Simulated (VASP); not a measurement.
Output of a VASP run:

**OSZICAR**
```
       N       E                     dE             d eps       ncg     rms          rms(c)
DAV:   1     0.144680288852E+03    0.14468E+03   -0.10769E+04  3778   0.151E+03
DAV:   2    -0.341798767740E+02   -0.17886E+03   -0.17288E+03  4461   0.517E+02
DAV:   3    -0.467937201466E+02   -0.12614E+02   -0.12423E+02  7095   0.105E+02
DAV:   4    -0.471729370075E+02   -0.37922E+00   -0.37813E+00  4736   0.148E+01
DAV:   5    -0.471884390390E+02   -0.15502E-01   -0.15496E-01  6603   0.274E+00    0.139E+01
DAV:   6    -0.354680450069E+02    0.11720E+02   -0.12456E+01  6281   0.459E+01    0.315E+00
DAV:   7    -0.363070102149E+02   -0.83897E+00   -0.59934E-01  4589   0.976E+00    0.211E+00
DAV:   8    -0.360836644814E+02    0.22335E+00   -0.39671E-01  4712   0.704E+00    0.984E-01
DAV:   9    -0.362606014892E+02   -0.17694E+00   -0.11999E-01  4070   0.380E+00    0.800E-01
DAV:  10    -0.362553106274E+02    0.52909E-02   -0.18314E-02  5061   0.122E+00    0.474E-01
DAV:  11    -0.362553585201E+02   -0.47893E-04   -0.13552E-02  4952   0.104E+00    0.148E-01
DAV:  12    -0.362554007919E+02   -0.42272E-04   -0.36802E-03  5243   0.614E-01    0.557E-02
DAV:  13    -0.362554539926E+02   -0.53201E-04   -0.47402E-04  5674   0.199E-01    0.569E-02
DAV:  14    -0.362556056276E+02   -0.15163E-03   -0.76165E-05  4718   0.948E-02    0.298E-02
DAV:  15    -0.362554887469E+02    0.11688E-03   -0.17107E-04  5185   0.130E-01    0.472E-03
DAV:  16    -0.362555075346E+02   -0.18788E-04   -0.21530E-05  5925   0.461E-02    0.723E-03
DAV:  17    -0.362555059452E+02    0.15894E-05   -0.11139E-06  5217   0.107E-02    0.463E-03
DAV:  18    -0.362555062597E+02   -0.31457E-06   -0.55416E-07  4279   0.678E-03    0.103E-03
DAV:  19    -0.362555049758E+02    0.12839E-05   -0.43253E-07  4635   0.551E-03    0.178E-03
DAV:  20    -0.362555058000E+02   -0.82412E-06   -0.95503E-08  1985   0.332E-03    0.230E-03
DAV:  21    -0.362555052994E+02    0.50056E-06   -0.15119E-08  1950   0.209E-03    0.987E-04
DAV:  22    -0.362555054091E+02   -0.10969E-06   -0.11493E-08  1960   0.154E-03    0.296E-04
DAV:  23    -0.362555053736E+02    0.35519E-07   -0.51444E-09  1930   0.110E-03
   1 F= -.36255505E+02 E0= -.36255505E+02  d E =0.000000E+00
       N       E                     dE             ncg
```

**OUTCAR**
```
------------------------ aborting loop because EDIFF is reached ----------------------------------------
  FORCE on cell =-STRESS in cart. coord.  units (eV):
  Direction    XX          YY          ZZ          XY          YZ          ZX
  --------------------------------------------------------------------------------------
  Total        0.0054924      0.0054924      0.0054924      0.0000000      0.0000000      0.0000000
  in kB        0.4102171      0.4102171      0.4102171      0.0000000      0.0000000      0.0000000
  external PRESSURE =       0.4102171 kB  Pullay stress =       0.0000000 kB
  volume of cell :       21.45
      direct lattice vectors                 reciprocal lattice vectors
     0.000000000  2.205349762  2.205349762    -0.226721407  0.226721407  0.226721407
     2.205349762  0.000000000  2.205349762     0.226721407 -0.226721407  0.226721407
     2.205349762  2.205349762  0.000000000     0.226721407  0.226721407 -0.226721407
 POSITION                                       TOTAL-FORCE (eV/Angst)
 -----------------------------------------------------------------------------------
      2.20535      2.20535      2.20535        -0.000000      0.000000     -0.000000
      0.00000      0.00000      0.00000         0.000000     -0.000000      0.000000
 -----------------------------------------------------------------------------------
    total drift:                                0.000000     -0.000000      0.000000
  FREE ENERGIE OF THE ION-ELECTRON SYSTEM (eV)
  ---------------------------------------------------
  free  energy   TOTEN  =       -36.2555053736 eV

  energy  without entropy=      -36.2555053736  energy(sigma->0) =      -36.25550537

 total charge

# of ion       s       p       d       tot
------------------------------------------
    1        2.145   6.050   2.414  10.610
    2        1.250   2.535   0.000   3.785
--------------------------------------------------
tot          3.395   8.585   2.414  14.395
```
(Selected blocks of OUTCAR.)

File POSCAR:
```
NbN
1
    0.0000000000     2.2053497620     2.2053497620
    2.2053497620     0.0000000000     2.2053497620
    2.2053497620     2.2053497620     0.0000000000
Nb N
1 1
Direct
  0.5000000000   0.5000000000   0.5000000000
  0.0000000000   0.0000000000   0.0000000000
```

Q: Reconstruct the remaining input files.

A: One answer among several that fit: the input of the run itself, r2SCAN meta-GGA, plane waves, VASP's PBE PAW potentials (set 64).

KPOINTS:
```
kpoints
0
gamma
  16 16 16
```

INCAR:
```
LMAXMIX = 4
ALGO = Normal
NELM = 100   # most electronic steps
METAGGA = R2SCAN
LORBIT = 11
LREAL = .FALSE.
LASPH = .TRUE.   # aspherical one-centre terms
NEDOS = 601
SYSTEM = NbN
LCHARG = .FALSE.
ISIF = 2
PREC = Accurate
ISMEAR = -5
ENCUT = 520
EDIFF = 1E-7
LWAVE = .FALSE.
LMIXTAU = .TRUE.
```

### KPOINTS_OPT
```
k-points along high-symmetry lines
10
Line-mode
Reciprocal
  0.000000   0.000000   0.000000 ! GAMMA
  0.500000   0.000000   0.500000 ! X

  0.500000   0.000000   0.500000 ! X
  0.625000   0.250000   0.625000 ! U

  0.375000   0.375000   0.750000 ! K
  0.000000   0.000000   0.000000 ! GAMMA

  0.000000   0.000000   0.000000 ! GAMMA
  0.500000   0.500000   0.500000 ! L

  0.500000   0.500000   0.500000 ! L
  0.500000   0.250000   0.750000 ! W

  0.500000   0.250000   0.750000 ! W
  0.500000   0.000000   0.500000 ! X
```

POTCAR, in this order: Nb_sv N (PBE.64 set). Program: vasp_std.

For a metal the tetrahedron method with Blöchl corrections gives inexact stress and forces.

The structure comes from a computed database's NbN entry (Fm-3m); how it stands against other phases isn't given here. It was relaxed first. VASP warned that the highest band is occupied, so more bands are needed.
